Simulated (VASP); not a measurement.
# Al3GaO6 (R3) in VASP: notebook

Aim: see how the results for Al3GaO6 move with the level of theory and the settings. Levels: PBE, PBEsol. Tasks: relaxation of cell and atoms.

All numbers are computed with VASP 6.6.1; they aren't measurements. Logs are shortened: lines on timing, memory, paths and dates and some standing lists are left out, and cuts for length are marked.

### 1 The structure

The structure is trigonal, space group R3 (No. 146). Conventional cell: a = 4.847 Å, b = 4.847 Å, c = 13.232 Å, α = 90.00°, β = 90.00°, γ = 120.00°. Ga (site symmetry 3) is surrounded by 6 O at 1.89 to 2.01 Å. Around Al (site symmetry 3) lie 6 O at 1.89 to 2.01 Å. Al (site symmetry 3) is surrounded by 6 O at 1.89 to 2.01 Å. Al (site symmetry 3) is surrounded by 6 O at 1.89 to 2.01 Å. O (site symmetry 1) has 3 Al at 1.89 to 2.01 Å and 1 Ga at 2.01 Å as nearest neighbours. O (site symmetry 1) is surrounded by 3 Al at 1.89 to 2.01 Å and 1 Ga at 1.89 Å.

The cell comes from a database or a generator and needn't be the stable form of this composition.

### 2 Relaxation of cell and atoms, PBE

Contents of INCAR:

```
SYSTEM = Al3GaO6
ALGO = Normal
EDIFF = 1E-6
EDIFFG = -0.005
ENCUT = 600
GGA = PE
IBRION = 2
ISIF = 3
ISMEAR = 0
KPAR = 4
LASPH = .True.
LCHARG = .False.
LREAL = .False.
LWAVE = .False.
NELM = 80
NSW = 60
PREC = Accurate
SIGMA = 0.02
```

Contents of KPOINTS:

```
k-points
0
Gamma
  6 6 6
  0 0 0
```

Contents of POSCAR:

```
Al3GaO6
1.0
   -2.4236351600      4.1978592400      0.0000000000
   -4.8472703300      0.0000000000      0.0000000000
   -2.4236351600      1.3992864100      4.4105213400
Ga Al O
1 3 6
Direct
    0.3520960000      0.3520960000      0.9437120000
    0.1479040000      0.1479040000      0.5562880000
    0.8520960000      0.8520960000      0.4437120000
    0.6479040000      0.6479040000      0.0562880000
    0.2500000000      0.5561455000      0.2500000000
    0.4438545000      0.0561455000      0.7500000000
    0.5561455000      0.9438545000      0.2500000000
    0.9438545000      0.2500000000      0.2500000000
    0.0561455000      0.7500000000      0.7500000000
    0.7500000000      0.4438545000      0.7500000000
```

Potentials or basis: VASP PAW PBE potentials, release 64 (Ga_d, Al, O).

Run with:

```
$ cat potpaw_PBE.64/Ga_d/POTCAR potpaw_PBE.64/Al/POTCAR potpaw_PBE.64/O/POTCAR > POTCAR
$ mpirun -np 4 vasp_std > vasp.out
```

OUTCAR:

```text
SYSTEM = Al3GaO6
   EDIFF = 1E-6
   EDIFFG = -0.005
   ENCUT = 600
   GGA = PE
   IBRION = 2
   ISIF = 3
   ISMEAR = 0
   LASPH = .True.
   LREAL = .False.
   NELM = 80
   NSW = 60
   PREC = Accurate

 ion  position               nearest neighbor table
   1  0.352  0.352  0.944-  10 1.89   9 1.89   6 1.89   5 2.01   7 2.01   8 2.01   2 2.70   4 2.84
                             4 2.84   4 2.84
   2  0.148  0.148  0.556-   6 1.89  10 1.89   9 1.89   8 2.01   7 2.01   5 2.01   1 2.70   3 2.84
                             3 2.84   3 2.84
   3  0.852  0.852  0.444-   7 1.89   5 1.89   8 1.89   9 2.01   6 2.01  10 2.01   4 2.70   2 2.84
                             2 2.84   2 2.84   4 3.28   4 3.28   4 3.28
   4  0.648  0.648  0.056-   5 1.89   8 1.89   7 1.89  10 2.01   6 2.01   9 2.01   3 2.70   1 2.84
                             1 2.84   1 2.84   3 3.28   3 3.28   3 3.28
   5  0.250  0.556  0.250-   4 1.89   3 1.89   1 2.01   2 2.01
   6  0.444  0.056  0.750-   2 1.89   1 1.89   4 2.01   3 2.01
   7  0.556  0.944  0.250-   3 1.89   4 1.89   1 2.01   2 2.01
   8  0.944  0.250  0.250-   4 1.89   3 1.89   2 2.01   1 2.01
   9  0.056  0.750  0.750-   1 1.89   2 1.89   3 2.01   4 2.01
  10  0.750  0.444  0.750-   1 1.89   2 1.89   4 2.01   3 2.01

  LATTYP: Found a trigonal (rhomboedric) cell.
 ALAT       =     5.2234766560
 COS(alpha) =     0.5694286098

  Lattice vectors:

 A1 = (   0.0000000000,  -2.7985728300,   4.4105213400)
 A2 = (   2.4236351700,   1.3992864100,   4.4105213400)
 A3 = (  -2.4236351600,   1.3992864100,   4.4105213400)

Analysis of symmetry for initial positions (statically):
=====================================================================
 Subroutine PRICEL returns:
 Original cell was already a primitive cell.

 Routine SETGRP: Setting up the symmetry group for a
 trigonal (rhombohedral) supercell.

 Subroutine GETGRP returns: Found  3 space group operations
 (whereof  3 operations were pure point group operations)
 out of a pool of 12 trial point group operations.

The static configuration has the point symmetry C_3 .

Analysis of symmetry for dynamics (positions and initial velocities):
=====================================================================
 Subroutine PRICEL returns:
 Original cell was already a primitive cell.

 Routine SETGRP: Setting up the symmetry group for a
 trigonal (rhombohedral) supercell.

 Subroutine GETGRP returns: Found  3 space group operations
 (whereof  3 operations were pure point group operations)
 out of a pool of 12 trial point group operations.

The dynamic configuration has the point symmetry C_3 .

 Subroutine INISYM returns: Found  3 space group operations
 (whereof  3 operations are pure point group operations),
 and found     1 'primitive' translations

----------------------------------------------------------------------------------------

                                     Primitive cell

  volume of cell :      89.7460

  direct lattice vectors                    reciprocal lattice vectors
    -2.423635160  4.197859240  0.000000000     0.000000000  0.238216658 -0.075576855
    -4.847270330  0.000000000  0.000000000    -0.206301677 -0.119108329 -0.075576855
    -2.423635160  1.399286410  4.410521340     0.000000000  0.000000000  0.226730566

  length of vectors
     4.847270323  4.847270330  5.223476652     0.249918061  0.249918061  0.226730566

  position of ions in fractional coordinates (direct lattice)
     0.352096000  0.352096000  0.943712000
     0.147904000  0.147904000  0.556288000
     0.852096000  0.852096000  0.443712000
     0.647904000  0.647904000  0.056288000
     0.250000000  0.556145500  0.250000000
     0.443854500  0.056145500  0.750000000
     0.556145500  0.943854500  0.250000000
     0.943854500  0.250000000  0.250000000
     0.056145500  0.750000000  0.750000000
     0.750000000  0.443854500  0.750000000

  ion indices of the primitive-cell ions
   primitive index   ion index
                 1           1
                 2           2
                 3           3
                 4           4
                 5           5
                 6           6
                 7           7
                 8           8
                 9           9
                10          10

----------------------------------------------------------------------------------------

 KPOINTS: k-points

Automatic generation of k-mesh.
 Grid dimensions read from file:
 generate k-points for:    6    6    6

 Generating k-lattice:

  Cartesian coordinates                     Fractional coordinates (reciprocal lattice)
     0.000000000  0.039702776 -0.012596143     0.166666667  0.000000000 -0.000000000
    -0.034383613 -0.019851388 -0.012596143     0.000000000  0.166666667 -0.000000000
     0.000000000  0.000000000  0.037788428     0.000000000  0.000000000  0.166666667

  Length of vectors
     0.041653010  0.041653010  0.037788428

  Shift w.r.t. Gamma in fractional coordinates (k-lattice)
     0.000000000  0.000000000  0.000000000

 Subroutine IBZKPT returns following result:
 ===========================================

 Found     40 irreducible k-points:

 Following reciprocal coordinates:
            Coordinates               Weight
  0.000000  0.000000  0.000000      1.000000
  0.166667  0.000000 -0.000000      6.000000
  0.333333  0.000000  0.000000      6.000000
  0.500000  0.000000  0.000000      3.000000
  0.166667  0.166667  0.000000      6.000000
  0.333333  0.166667  0.000000      6.000000
[... 16 lines left out ...]
  0.500000  0.333333  0.166667      6.000000
 -0.333333  0.500000 -0.166667      6.000000
 [... further k-points ...]
   k-points           NKPTS =     40   k-points in BZ     NKDIM =     40   number of bands    NBANDS=     35
   number of dos      NEDOS =    301   number of ions     NIONS =     10
   total plane-waves  NPLWV =  67200
   dimension x,y,z NGX =    40 NGY =   40 NGZ =   42
   dimension x,y,z NGXF=    80 NGYF=   80 NGZF=   84
   ions per type =               1   3   6
   NGX,Y,Z   is equivalent  to a cutoff of  13.72, 13.72, 13.37 a.u.
   NGXF,Y,Z  is equivalent  to a cutoff of  27.44, 27.44, 26.73 a.u.
 SYSTEM =  Al3GaO6
   PREC   = accura    normal or accurate (medium, high low for compatibility)
   ISTART =      0    job   : 0-new  1-cont  2-samecut
   ICHARG =      2    charge: 1-file 2-atom 10-const
   ISPIN  =      1    spin polarized calculation?
   LNONCOLLINEAR =      F non collinear calculations
   LSORBIT =      F    spin-orbit coupling
   LASPH  =      T    aspherical Exc in radial PAW
   ENCUT  =  600.0 eV  44.10 Ry    6.64 a.u.   9.68  9.68 10.43*2*pi/ulx,y,z
   NELM   =     80;   NELMIN=  2; NELMDL= -5     # of ELM steps
   EDIFF  = 0.1E-05   stopping-criterion for ELM
   LREAL  =      F    real-space projection
   EDIFFG = -.5E-02   stopping-criterion for IOM
   NSW    =     60    number of steps for IOM
   IBRION =      2    ionic relax: 0-MD 1-quasi-New 2-CG
   NFREE  =      1    steps in history (QN), initial steepest desc. (CG)
   ISIF   =      3    stress and relaxation
   ISYM   =      2    0-nonsym 1-usesym 2-fastsym
   POTIM  = 0.5000    time-step for ionic-motion
   TEBEG  =    0.0;   TEEND  =   0.0 temperature during run
   PSTRESS=    0.0 pullay stress
   NELECT =      58.0000    total number of electrons
   NUPDOWN=      -1.0000    fix difference up-down
   EMIN   =  10.00;   EMAX   =-10.00  energy-range for DOS
   EFERMI =   0.00;   METHOD = LEGACY
   ISMEAR =     0;   SIGMA  =   0.02  broadening in eV -4-tet -1-fermi 0-gaus
   EFERMI_NEDOS =   21; number of points for ismear=-14 and -15
   IALGO  =     38    algorithm
   IMIX   =      4    mixing-type and parameters
     AMIX     =   0.40;   BMIX     =  1.00
     AMIX_MAG =   1.60;   BMIX_MAG =  1.00
  volume/ion in A,a.u.               =       8.97        60.56
  Fermi-wavevector in a.u.,A,eV,Ry     =   1.415400  2.674718 27.257324  2.003357
  Thomas-Fermi vector in A             =   2.536842
   LORBIT       =      0    0 simple, 1 ext, 2 COOP (PROOUT), +10 PAW based schemes
   GGA     = PE    functional components
   LHFCALC =     F    Hartree Fock is set to
   AEXX    =    0.0000 exact exchange contribution
   IVDW    =     0    specifies the selected vdW correction
   LEPSILON=     F    determine dielectric tensor
   LRPA    =     F    only Hartree local field effects (RPA)
 conjugate gradient relaxation of ions
 non-spin polarized calculation
 Gauss-broadening in eV      SIGMA  =   0.02
  energy-cutoff  :      600.00
  volume of cell :       89.75
 maximum number of plane-waves:      3013
   NGX = 19   NGY = 19   NGZ = 21

--------------------------------------- Ionic step        1  -------------------------------------------

 number of electron      57.9999995 magnetization

 Free energy of the ion-electron system (eV)
  ---------------------------------------------------
  ext. energy  EPLUGINS =         0.00000000
  ---------------------------------------------------
  free energy    TOTEN  =       -70.66110746 eV

  energy without entropy =      -70.66110746  energy(sigma->0) =      -70.66110746

------------------------ aborting loop because EDIFF is reached ----------------------------------------

  FORCE on cell =-STRESS in cart. coord.  units (eV):
  Direction    XX          YY          ZZ          XY          YZ          ZX
  --------------------------------------------------------------------------------------
  -------------------------------------------------------------------------------------
  Total        1.9857651      1.9857651      1.6848063      0.0000000     -0.0000000      0.0000000
  in kB       35.4505863     35.4505862     30.0777618      0.0000001     -0.0000000      0.0000000
  external PRESSURE =      33.6596448 kB  Pullay stress =       0.0000000 kB
[... 113 lines left out ...]
  FREE ENERGIE OF THE ION-ELECTRON SYSTEM (eV)
  ---------------------------------------------------
  free  energy   TOTEN  =       -70.8616750788 eV

  energy  without entropy=      -70.8616750788  energy(sigma->0) =      -70.86167508

[... ionic steps 4 to 10 ...]

--------------------------------------- Ionic step       11  -------------------------------------------

 number of electron      57.9999995 magnetization

------------------------ aborting loop because EDIFF is reached ----------------------------------------
[... 83 lines left out ...]
--------------------------------------- Ionic step       13  -------------------------------------------

 number of electron      57.9999994 magnetization

 Free energy of the ion-electron system (eV)
  ---------------------------------------------------
  ext. energy  EPLUGINS =         0.00000000
  ---------------------------------------------------
  free energy    TOTEN  =       -70.91166663 eV

  energy without entropy =      -70.91166663  energy(sigma->0) =      -70.91166663

 E-fermi :   5.5454     XC(G=0): -11.6725

 val. band max:        5.3753734984   @ k =  -0.1667   0.1667   0.0000
 cond. band min:       9.9264185332   @ k =   0.0000   0.0000   0.0000
 fundamental gap:      4.5510450348
 Fermi energy:         5.5453727331

 k-point     1 :       0.0000    0.0000    0.0000
  band No.  band energies     occupation
      1     -13.5811      2.00000
      2     -11.4294      2.00000
      3     -11.3235      2.00000
      4     -11.3235      2.00000
      5     -10.9544      2.00000
      6     -10.9544      2.00000
[... 901 lines left out ...]
     34      15.3357      0.00000
     35      16.0406      0.00000

 [... further k-points ...]
[... 5 lines left out ...]
  --------------------------------------------------------------------------------------
  -------------------------------------------------------------------------------------
  Total       -0.0232871     -0.0232871     -0.0218305     -0.0000000      0.0000000     -0.0000000
  in kB       -0.4115513     -0.4115513     -0.3858096     -0.0000007      0.0000000     -0.0000000
  external PRESSURE =      -0.4029707 kB  Pullay stress =       0.0000000 kB
[... 25 lines left out ...]
  FREE ENERGIE OF THE ION-ELECTRON SYSTEM (eV)
  ---------------------------------------------------
  free  energy   TOTEN  =       -70.9116666271 eV

  energy  without entropy=      -70.9116666271  energy(sigma->0) =      -70.91166663

 reached required accuracy - stopping structural energy minimisation
```

It took 3.2 min on 4 MPI ranks of Intel Xeon 6975P-C (Granite Rapids), shared host; peak memory 0.33 GiB.

What came out:

```
Free energy                            : -70.9117 eV
Relaxed volume                         : 9.07 Å³/atom
Relaxed cell                           : a = 4.871 Å, b = 4.871 Å, c = 5.233 Å, α = 62.26°, β = 62.26°, γ = 60.00°
Space group after relaxing (to 0.05 Å) : R3 (No. 146)
Energy gained by relaxing              : 25.1 meV/atom
Ionic steps                            : 13
Pressure after relaxing                : 0.0 GPa
Largest force after relaxing           : 0.005 eV/Å
Band gap on the k mesh                 : 4.55 eV, indirect (least direct gap 4.62 eV)
```

Forces on the atoms (eV/Å):
```
Ga   0.000  0.000  0.002
Al   0.000  0.000 -0.002
Al   0.000  0.000  0.005
Al   0.000  0.000  0.004
O    0.003  0.000 -0.002
O    0.001 -0.002 -0.001
O   -0.001 -0.003 -0.002
O   -0.002  0.002 -0.002
O   -0.002  0.000 -0.001
O    0.001  0.002 -0.001
```

Step by step:
| step | energy change (eV) | largest force (eV/Å) | pressure (GPa) | volume (Å³) |
| --- | --- | --- | --- | --- |
| 1 | 0.0000 | 1.4644 | 3.37 | 89.75 |
| 2 | -0.1837 | 0.4687 | -3.41 | 92.22 |
| 3 | -0.2006 | 0.4867 | -2.09 | 91.64 |
| 4 | -0.2333 | 0.2904 | 0.78 | 90.39 |
| 5 | -0.2346 | 0.2612 | 1.55 | 90.09 |
| 6 | -0.2481 | 0.1307 | -0.03 | 90.65 |
| 7 | -0.2483 | 0.1438 | -0.26 | 90.73 |
| 8 | -0.2503 | 0.0350 | 0.04 | 90.62 |
| 9 | -0.2503 | 0.0340 | 0.00 | 90.63 |
| 10 | -0.2505 | 0.0216 | 0.03 | 90.62 |
| 11 | -0.2505 | 0.0181 | 0.04 | 90.62 |
| 12 | -0.2506 | 0.0056 | -0.06 | 90.65 |
| 13 | -0.2506 | 0.0045 | -0.04 | 90.66 |

Final structure:
```yaml
crystal:
  lattice:
    - [-2.43527, 4.21801, 0.00000]
    - [-4.87053, 0.00000, 0.00000]
    - [-2.43527, 1.40600, 4.41283]
  atoms:
    - { symbol: Ga, position: [0.35878, 0.35878, 0.92367] }
    - { symbol: Al, position: [0.15109, 0.15109, 0.54674] }
    - { symbol: Al, position: [0.85205, 0.85205, 0.44385] }
    - { symbol: Al, position: [0.64646, 0.64646, 0.06061] }
    - { symbol: O, position: [0.25137, 0.55648, 0.25889] }
    - { symbol: O, position: [0.44292, 0.04136, 0.74949] }
    - { symbol: O, position: [0.55648, 0.93326, 0.25889] }
    - { symbol: O, position: [0.93326, 0.25137, 0.25889] }
    - { symbol: O, position: [0.04136, 0.76623, 0.74949] }
    - { symbol: O, position: [0.76623, 0.44292, 0.74949] }
```

Levels at points of the mesh, in eV from the valence-band top:
```csv
k point,band 25,band 26,band 27,band 28,band 29,band 30,band 31,band 32,band 33,band 34
"(0.00, 0.00, 0.00)",-0.40,-0.40,-0.08,-0.07,-0.07,4.55,7.94,9.17,10.75,10.75
"(0.50, 0.00, 0.00)",-1.17,-0.86,-0.73,-0.29,-0.17,6.46,8.66,8.95,9.16,10.68
"(0.50, 0.50, 0.00)",-1.14,-1.03,-0.79,-0.53,-0.21,6.74,9.10,9.43,9.55,10.12
"(0.00, 0.00, 0.50)",-1.71,-0.47,-0.47,-0.19,-0.19,6.45,7.74,9.50,10.62,11.22
```

A k mesh can miss the band edges. Expect the measured gap to be larger: semilocal functionals such as PBE lack the derivative discontinuity.

### 3 Relaxation of cell and atoms, PBEsol

Contents of INCAR:

```
SYSTEM = Al3GaO6
  PREC = Accurate
  ENCUT = 600
  EDIFF = 1E-6
  ISMEAR = 0
  SIGMA = 0.02
  LREAL = .False.
  LASPH = .True.
  NELM = 100
  ALGO = Normal
  ISIF = 3
  LWAVE = .False.
  LCHARG = .False.
  GGA = PS
  IBRION = 2
  NSW = 40
  EDIFFG = -0.005
  KPAR = 4
```

Contents of KPOINTS:

```
regular mesh
0
Gamma
  6 6 6
  0 0 0
```

POSCAR is that of step 2.

Potentials or basis: VASP PAW PBE potentials, release 64 (Ga_d, Al, O).

Run with:

```
$ cat potpaw_PBE.64/Ga_d/POTCAR potpaw_PBE.64/Al/POTCAR potpaw_PBE.64/O/POTCAR > POTCAR
$ mpirun -np 4 vasp_std > vasp.out
```

Run time: 3.9 min. Hardware: 4 MPI ranks of Intel Xeon Platinum 8488C (Sapphire Rapids), shared host; peak memory 0.34 GiB.

It converged, with:

```yaml
Free_energy: -74.9235 eV
Relaxed_volume: 8.83 Å³/atom
Relaxed_cell: a = 4.831 Å, b = 4.831 Å, c = 5.186 Å, α = 62.24°, β = 62.24°, γ = 60.00°
Space_group_after_relaxing_to_0.05_Å: R3 (No. 146)
Energy_gained_by_relaxing: 21.9 meV/atom
Ionic_steps: 12
Pressure_after_relaxing: -0.1 GPa
Largest_force_after_relaxing: 0.004 eV/Å
Band_gap_on_the_k_mesh: 4.80 eV, indirect (least direct gap 4.88 eV)
```

Forces in eV/Å, atoms in the order of the input:
```
Ga   0.000  0.000 -0.001
Al   0.000  0.000  0.000
Al   0.000  0.000  0.004
Al   0.000  0.000  0.001
O    0.001  0.001  0.000
O    0.001 -0.002 -0.001
O    0.000 -0.002  0.000
O   -0.002  0.001  0.000
O   -0.002  0.000 -0.001
O    0.001  0.002 -0.001
```

The path:
```
step  energy change (eV)  largest force (eV/Å)  pressure (GPa)  volume (Å³)
   1              0.0000                1.3252           -2.61        89.75
   2             -0.1700                0.5080            1.64        87.86
   3             -0.1765                0.5093            0.80        88.16
   4             -0.2056                0.2566           -0.35        88.52
   5             -0.2101                0.2029           -1.03        88.73
   6             -0.2175                0.0649            0.63        88.09
   7             -0.2176                0.0737            0.46        88.16
   8             -0.2182                0.0348           -0.32        88.43
   9             -0.2183                0.0285           -0.06        88.36
  10             -0.2185                0.0185            0.00        88.34
  11             -0.2185                0.0142            0.02        88.33
  12             -0.2185                0.0037           -0.05        88.35
```

Final structure:
```
CELL_PARAMETERS angstrom
-2.41530 4.18343 0.00000
-4.83061 0.00000 0.00000
-2.41530 1.39448 4.37169
ATOMIC_POSITIONS crystal
Ga 0.35846 0.35846 0.92463
Al 0.15100 0.15100 0.54700
Al 0.85209 0.85209 0.44373
Al 0.64668 0.64668 0.05996
O 0.25138 0.55593 0.25835
O 0.44311 0.04199 0.74988
O 0.55593 0.93434 0.25835
O 0.93434 0.25138 0.25835
O 0.04199 0.76503 0.74988
O 0.76503 0.44311 0.74988
```

Levels at points of the mesh, in eV from the valence-band top:
| k point | band 27 | band 28 | band 29 | band 30 | band 31 | band 32 |
| --- | --- | --- | --- | --- | --- | --- |
| (0.00, 0.00, 0.00) | -0.08 | -0.08 | -0.08 | 4.80 | 8.04 | 9.35 |
| (0.50, 0.00, 0.00) | -0.77 | -0.31 | -0.18 | 6.73 | 8.85 | 9.04 |
| (0.50, 0.50, 0.00) | -0.83 | -0.55 | -0.22 | 7.02 | 9.27 | 9.49 |
| (0.00, 0.00, 0.50) | -0.50 | -0.20 | -0.20 | 6.74 | 7.86 | 9.57 |

Caveat: the PAW data sets were made with another functional, which shifts forces and pressure a little. A hybrid or GW would open this gap; PBEsol tends to underestimate it.

[end of part 1 of 2]
